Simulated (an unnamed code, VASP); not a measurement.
**Two plane-wave programs on BeCdO2**

```xyz
4
Lattice="3.0503 0.0000 0.0000 -1.5251 2.6416 0.0000 0.0000 0.0000 5.4421" Properties=species:S:1:pos:R:3 pbc="T T T"
Be    0.0000    1.7611    0.0795
Cd    1.5251    0.8805    2.8392
O     0.0000    1.7611    1.6251
O     1.5251    0.8805    4.9800
```

Alike in both runs: task single point; functional r2SCAN; k mesh 6 × 6 × 4; no spin polarisation.

|  | VASP | unnamed code |
| --- | --- | --- |
| version | VASP 6.6.1 | unnamed code |
| potentials or method | VASP PAW PBE potentials, release 64 (Be, Cd, O) | plane waves |
| plane-wave cutoff (eV) | 520 | 500 |
| occupations | gaussian, width 0.01 eV | fixed |
| valence electrons in the cell | 26 | 34 |

|  | VASP | unnamed code | unnamed code less VASP |
| --- | --- | --- | --- |
| gap on the k mesh at the Fermi level (eV) | 1.25 | 1.27 | +0.019 |
| pressure (GPa) | 1.7 | 0.0 | -1.72 |
| rms of the force components (eV/Å) | 0.090 | 0.001 | -0.0888 |

Atom by atom the forces differ by 0.090 eV/Å (rms over components). The two sets of potentials don't hold the same shells in valence.

Caveats: the PAW data sets were made with another functional, which shifts forces and pressure a little (VASP). r2SCAN opens gaps a little over a GGA but as a rule still falls short of measured ones.

Cost of the runs:

|  | VASP | unnamed code |
| --- | --- | --- |
| wall time | not given | 1.4 s |
| run on | 1 core | 4 threads |
| processor | AMD EPYC 7R13 (Zen 3) | Arm Neoverse V2 |
| launch command | `mpirun -np 1 vasp_std > vasp.out` | `dft run input.yaml --threads 4 --pin off --max-ram 3686MiB --backend cpu --events-out ev --progress --plain --runs-dir out` |

Each time is that of a single run on a shared host, so it is rough. A run may also have computed things that aren't shown. The unnamed code was a development build. These times show the scale of the cost.
